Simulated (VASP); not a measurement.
All values below come from LDA (Ceperley-Alder, Perdew-Zunger), VASP's LDA PAW potentials (set 64) (plane waves; VASP 6.6.1).

VASP ran on this input.

INCAR:
```
ALGO=Normal   # blocked Davidson
EDIFF=1E-6   # SCF stop (eV)
LCHARG=F
SYSTEM=KCl
LWAVE=F
LASPH=T
IBRION=2   # conjugate gradients
LREAL=F
EDIFFG=-0.02
NELM=100   # most electronic steps
ISIF=3
PSTRESS=100
PREC=Accurate
NSW=40   # most ionic steps
SIGMA=0.05   # width (eV)
ISMEAR=0   # Gaussian
ENCUT=500   # plane-wave cut-off (eV)
```

KPOINTS:
```
Automatic
0
G
  8 8 8
0 0 0
```

**POSCAR**
```
KCl
1.0
  0.0000000000   2.8169187683   2.8169187683
  2.8169187683   0.0000000000   2.8169187683
  2.8169187683   2.8169187683   0.0000000000
K Cl
1 1
Cart
  0.0000000000   0.0000000000   0.0000000000
  2.8169187683   2.8169187683   2.8169187683
```

POTCAR, in this order: K_sv Cl (LDA.64 set). Program: vasp_std.

Output of the run:

### OUTCAR
```
 ion  position               nearest neighbor table
   1  0.000  0.000  0.000-   2 2.82   2 2.82   2 2.82   2 2.82   2 2.82   2 2.82
   2  0.500  0.500  0.500-   1 2.82   1 2.82   1 2.82   1 2.82   1 2.82   1 2.82
  LATTYP: Found a face centered cubic cell.
 ALAT       =     5.6338375366
 Subroutine PRICEL returns:
 Original cell was already a primitive cell.
 Subroutine GETGRP returns: Found 48 space group operations
The static configuration has the point symmetry O_h .
The dynamic configuration has the point symmetry O_h .
 Subroutine INISYM returns: Found 48 space group operations
 Subroutine IBZKPT returns following result:
 Found     29 irreducible k-points:

 Following reciprocal coordinates:
            Coordinates               Weight
  0.000000  0.000000  0.000000      1.000000
  0.125000  0.000000  0.000000      8.000000
  0.250000  0.000000  0.000000      8.000000
  0.375000  0.000000  0.000000      8.000000
  0.500000  0.000000  0.000000      4.000000
  0.125000  0.125000  0.000000      6.000000
  0.250000  0.125000  0.000000     24.000000
  0.375000  0.125000  0.000000     24.000000
  0.500000  0.125000  0.000000     24.000000
 -0.375000  0.125000  0.000000     24.000000
 -0.250000  0.125000  0.000000     24.000000
 -0.125000  0.125000  0.000000     12.000000
  0.250000  0.250000  0.000000      6.000000
  0.375000  0.250000  0.000000     24.000000
  0.500000  0.250000  0.000000     24.000000
 -0.375000  0.250000  0.000000     24.000000
 -0.250000  0.250000  0.000000     12.000000
  0.375000  0.375000  0.000000      6.000000
  0.500000  0.375000  0.000000     24.000000
 -0.375000  0.375000  0.000000     12.000000
  0.500000  0.500000  0.000000      3.000000
  0.375000  0.250000  0.125000     24.000000
  0.500000  0.250000  0.125000     48.000000
 -0.375000  0.250000  0.125000     24.000000
...
```

**OSZICAR**
```
       N       E                     dE             d eps       ncg     rms          rms(c)
DAV:   1     0.111822365518E+03    0.11182E+03   -0.76684E+03   704   0.123E+03
DAV:   2    -0.873832104787E+00   -0.11270E+03   -0.10156E+03   848   0.305E+02
DAV:   3    -0.716452136434E+01   -0.62907E+01   -0.62558E+01   900   0.641E+01
DAV:   4    -0.737421846980E+01   -0.20970E+00   -0.20945E+00  1164   0.122E+01
DAV:   5    -0.737730996238E+01   -0.30915E-02   -0.30911E-02   916   0.133E+00    0.701E+00
DAV:   6    -0.713875946482E+01    0.23855E+00   -0.44557E-01   848   0.459E+00    0.527E+00
DAV:   7    -0.711631702287E+01    0.22442E-01   -0.12073E-01   968   0.239E+00    0.245E+00
DAV:   8    -0.711592606987E+01    0.39095E-03   -0.14163E-02   884   0.122E+00    0.254E-01
DAV:   9    -0.711585784566E+01    0.68224E-04   -0.51163E-04   936   0.209E-01    0.756E-02
DAV:  10    -0.711590260821E+01   -0.44763E-04   -0.90268E-05   940   0.750E-02    0.243E-02
DAV:  11    -0.711589975557E+01    0.28526E-05   -0.12846E-05   900   0.330E-02    0.573E-03
DAV:  12    -0.711589986231E+01   -0.10674E-06   -0.14912E-06   640   0.136E-02
   1 F= -.43256546E+01 E0= -.43256546E+01  d E =-.432565E+01
```

File OUTCAR:
```
------------------------ aborting loop because EDIFF is reached ----------------------------------------
  FORCE on cell =-STRESS in cart. coord.  units (eV):
  Direction    XX          YY          ZZ          XY          YZ          ZX
  --------------------------------------------------------------------------------------
  Total        2.7875818      2.7875818      2.7875818      0.0000000     -0.0000000      0.0000000
  in kB       99.9045419     99.9045419     99.9045419      0.0000000     -0.0000000      0.0000000
  external PRESSURE =      -0.0954581 kB  Pullay stress =     100.0000000 kB
  volume of cell :       44.70
      direct lattice vectors                 reciprocal lattice vectors
     0.000000000  2.816918768  2.816918768    -0.177498906  0.177498906  0.177498906
     2.816918768  0.000000000  2.816918768     0.177498906 -0.177498906  0.177498906
     2.816918768  2.816918768  0.000000000     0.177498906  0.177498906 -0.177498906
  FREE ENERGIE OF THE ION-ELECTRON SYSTEM (eV)
  ---------------------------------------------------
  free  energy   TOTEN  =        -7.1158998623 eV

  energy  without entropy=       -7.1158998623  energy(sigma->0) =       -7.11589986
  enthalpy is  TOTEN    =        -4.3256545742 eV   P V=        2.7902452881

 reached required accuracy - stopping structural energy minimisation
```
(Selected blocks of OUTCAR.)

### OUTCAR
```
 val. band max:       -0.3345897025   @ k =   0.0000   0.0000   0.0000

 cond. band min:       5.2267839186   @ k =   0.5000   0.5000   0.0000


 Fermi energy:        -0.1070235312

 k-point     1 :       0.0000    0.0000    0.0000
  band No.  band energies     occupation
      1     -26.6004      2.00000
      2     -12.8738      2.00000
      3     -10.2836      2.00000
      4     -10.2836      2.00000
      5     -10.2836      2.00000
      6      -0.3346      2.00000
      7      -0.3346      2.00000
      8      -0.3346      2.00000
      9       5.7716      0.00000
     10       7.6539      0.00000
     11       7.6539      0.00000
     12       7.6539      0.00000

 k-point     2 :       0.1250    0.0000    0.0000
  band No.  band energies     occupation
      1     -26.5911      2.00000
      2     -12.9572      2.00000
      3     -10.2866      2.00000
      4     -10.2866      2.00000
      5     -10.1839      2.00000
      6      -0.6848      2.00000
      7      -0.4605      2.00000
      8      -0.4605      2.00000
      9       6.2854      0.00000
     10       7.5716      0.00000
     11       7.9300      0.00000
     12       7.9300      0.00000

 k-point     3 :       0.2500    0.0000    0.0000
  band No.  band energies     occupation
      1     -26.5687      2.00000
      2     -13.1395      2.00000
      3     -10.2935      2.00000
      4     -10.2935      2.00000
      5      -9.9593      2.00000
      6      -1.3958      2.00000
      7      -0.7417      2.00000
      8      -0.7417      2.00000
      9       7.0985      0.00000
     10       7.9530      0.00000
     11       8.7152      0.00000
     12       8.7152      0.00000

 k-point     4 :       0.3750    0.0000    0.0000
  band No.  band energies     occupation
      1     -26.5462      2.00000
      2     -13.3020      2.00000
      3     -10.3002      2.00000
      4     -10.3002      2.00000
      5      -9.7494      2.00000
      6      -1.9955      2.00000
...
```

The compound is KCl in the rock salt structure. It was relaxed first under an external pressure of 10 GPa. At this pressure real KCl takes the CsCl structure; here symmetry holds the cell in rock salt.
